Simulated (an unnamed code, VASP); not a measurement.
# Ga2PtS4 in two plane-wave programs, part 2 of 2

One calculation is typed for both programs; each brings its own data sets. How far apart do they land? The cell is taken from a series of runs on this material, whose earlier steps may have relaxed, scaled, displaced or heated it; both programs get it as it stands.

VASP 6.6.1 and the unnamed code.

So far: Set-up; the unnamed code: single point, HSE06; VASP: single point, HSE06.

**3. VASP: single point, HSE06 (continued)**

Level of this step: HSE06; plane waves and PAW (Pt, S, Ga_d) (VASP).

Numbers of over 12 decimals in the logs are rounded to 6 here.

Parts of OUTCAR (step 3):

```text
ion  position               nearest neighbor table
   1  0.000  0.000  0.412-   2 2.39   2 2.39   2 2.39   3 2.40   3 2.40   3 2.40
   2  0.333  0.667  0.441-   1 2.39   1 2.39   1 2.39
   3  0.667  0.333  0.384-   1 2.40   1 2.40   1 2.40
   4  0.000  0.000  0.616-   6 2.34   6 2.34   6 2.34
   5  0.000  0.000  0.508-   7 2.33   7 2.33   7 2.33
   6  0.667  0.333  0.590-   4 2.34   4 2.34   4 2.34   7 2.45
   7  0.667  0.333  0.534-   5 2.33   5 2.33   5 2.33   6 2.45

  LATTYP: Found a hexagonal cell.
 ALAT       =     3.5691278860
 C/A-ratio  =    12.1037971683

 Subroutine GETGRP returns: Found  6 space group operations
 (whereof  6 operations were pure point group operations)

The static configuration has the point symmetry C_3v.

 Found      7 irreducible k-points:

   k-points           NKPTS =      7   k-points in BZ     NKDIM =     36   number of bands    NBANDS=     37

   dimension x,y,z NGX =    24 NGY =   24 NGZ =  288
   dimension x,y,z NGXF=    48 NGYF=   48 NGZF=  576

   ENCUT  =  400.0 eV  29.40 Ry    5.42 a.u.   5.82  5.82 70.45*2*pi/ulx,y,z

   NELECT =      60.0000    total number of electrons

 k-points in reciprocal lattice and weights: Automatic mesh
   0.00000000  0.00000000  0.00000000       0.028
   0.16666667  0.00000000  0.00000000       0.167
   0.33333333  0.00000000  0.00000000       0.167
   0.50000000  0.00000000  0.00000000       0.083
   0.16666667  0.16666667  0.00000000       0.167
   0.33333333  0.16666667  0.00000000       0.333
   0.33333333  0.33333333  0.00000000       0.056

  exchange ACFDT corr.  =         0.00000000  see jH, gK, PRB 81, 115126

 dipolmoment           0.000000      0.000000     -0.005368 electrons x Angstroem

 average (electrostatic) potential at core
       1 -72.5102       2 -90.9458       3 -90.9156       4 -90.4203       5 -90.4607
       6 -65.7763       7 -65.7909

 E-fermi :  -3.3153

 k-point     1 :       0.0000    0.0000    0.0000
  band No.  band energies     occupation
    ...
     26      -4.4902      2.00000
     27      -4.4902      2.00000
     28      -4.0097      2.00000
     29      -4.0097      2.00000
     30      -3.4481      2.00000
     31       0.1305      0.00000
     32       0.2612      0.00000
     33       0.2612      0.00000
     34       1.0766      0.00000
     35       2.6618      0.00000
    ...

 k-point     2 :       0.1667    0.0000    0.0000
  band No.  band energies     occupation
    ...
     26      -4.8823      2.00000
     27      -4.1945      2.00000
     28      -4.0535      2.00000
     29      -4.0200      2.00000
     30      -3.3827      2.00000
     31      -0.9536      0.00000
     32      -0.0659      0.00000
     33       1.0519      0.00000
     34       1.2531      0.00000
     35       2.7598      0.00000
    ...

 k-point     3 :       0.3333    0.0000    0.0000
  band No.  band energies     occupation
    ...
     26      -5.5306      2.00000
     27      -5.2248      2.00000
     28      -4.8692      2.00000
     29      -4.3701      2.00000
     30      -4.1686      2.00000
     31      -0.8616      0.00000
     32      -0.0908      0.00000
     33      -0.0407      0.00000
     34       0.6412      0.00000
     35       2.3500      0.00000
    ...

  Total       -1.3596459     -1.3596459     -0.6098067      0.0000000      0.0000000      0.0000000
  in kB       -4.5708587     -4.5708587     -2.0500488      0.0000000      0.0000000      0.0000000
  external PRESSURE =      -3.7305888 kB  Pullay stress =       0.0000000 kB

  energy-cutoff  :      400.00
  volume of cell :      476.58
      direct lattice vectors                 reciprocal lattice vectors
     3.569127886  0.000000000  0.000000000     0.280180490  0.161762281 -0.000000000
    -1.784563943  3.090955419  0.000000000     0.000000000  0.323524563  0.000000000
     0.000000000  0.000000000 43.200000000     0.000000000 -0.000000000  0.023148148

 POSITION                                       TOTAL-FORCE (eV/Angst)
 -----------------------------------------------------------------------------------
      0.00000      0.00000     17.81583        -0.000000      0.000000     -0.088377
     -0.00000      2.06064     19.03557         0.000000      0.000000     -0.462598
      1.78456      1.03032     16.58908        -0.000000      0.000000      0.354239
      0.00000      0.00000     26.61092         0.000000     -0.000000     -0.226720
      0.00000      0.00000     21.96102        -0.000000      0.000000      0.345593
      1.78456      1.03032     25.50784         0.000000     -0.000000      0.297914
      1.78456      1.03032     23.05901        -0.000000      0.000000     -0.220051
 -----------------------------------------------------------------------------------
    total drift:                                0.000002      0.000012      0.002049

  FREE ENERGIE OF THE ION-ELECTRON SYSTEM (eV)
  ---------------------------------------------------
  free  energy   TOTEN  =       -38.6881891481 eV

  energy  without entropy=      -38.6881891481  energy(sigma->0) =      -38.68818915

 vacuum level on the upper side and lower side of the slab         3.077         3.165

 total charge
# of ion       s       p       d       tot
------------------------------------------
    1        0.731   0.791   7.973   9.494
    2        1.354   2.286   0.000   3.640
    3        1.352   2.286   0.000   3.638
    4        1.340   2.398   0.000   3.738
    5        1.342   2.398   0.000   3.739
    6        0.838   0.772  10.031  11.641
    7        0.839   0.775  10.032  11.646
--------------------------------------------------
tot          7.795  11.705  28.036  47.536

[... 3 further parts left out ...]
```

**4. Comparison**

Known differences besides the potentials themselves: exact exchange at q = 0 is treated differently, which shows on coarse meshes; VASP keeps PBE cores, the unnamed code makes them for the functional; fixed occupations in the unnamed code, narrow Gaussian smearing in VASP; the unnamed code cuts the interaction across the vacuum, VASP repeats the sheet with a dipole correction (LDIPOL); the data sets hold 68 valence electrons in the unnamed code (on its PAW soft_1 files) and 60 in VASP; the cutoff is 420 eV in the unnamed code and 400 eV in VASP; VASP takes a coarser grid for exact exchange (PRECFOCK = Fast). Total energies have different zeros and are not compared.

Compared:

```csv
quantity,unnamed code,VASP,difference
gap on the k mesh (eV),2.441,2.429,+0.011
```

A gap on the mesh is an upper bound, since the band edges may lie between its points; neither run holds spin-orbit coupling, which can move the band edges of a compound of Pt. Where the cell holds vacuum, a pressure given here is an average over it and none of the material.

**5. What came out**

| Item | Value |
| --- | --- |
| difference in gap on the k mesh (single point, HSE06) | 0.011 eV |

What this shows: The difference in gap on the k mesh is 0.011 eV (single point, HSE06), within the 0.08 eV picked in this series as the mark of a large difference. The data sets hold unlike numbers of valence electrons (68 in the unnamed code and 60 in VASP), so part of the differences may come from the potentials. Such differences can come from data sets, numerical settings and the points named under the comparisons, not from the functional's error against experiment.

Measured cost of the runs behind these results (HSE06, Ga2PtS4, 7 atoms, k-mesh 6×6×1), on shared hosts:

| program | run | cutoff | hardware | wall time |
| --- | --- | --- | --- | --- |
| VASP | SCF | 400 eV | 1 × NVIDIA H100 80GB HBM3 (shared with other runs) with 1 MPI rank × 3 threads of AMD EPYC 7R13 (Zen 3) | not given |
| unnamed code | SCF and bands | 420 eV | 4 threads of Arm Neoverse V2 | 3.5 min |

[Lines on the potential files, build, host, timing and source positions are cut from VASP's logs without a mark.]

[Logs are printed without paths, hosts, clocks, repeated set-up lines and the standing remarks that a program may print on its own settings, such as how far it seeks lower states.]

[Hosts, paths, dates, database ids (printed as entryN), source tags and the programs' standing remarks are cut or masked in the printed files.]

[VASP runs that did not converge can be left out without a line of their own.]
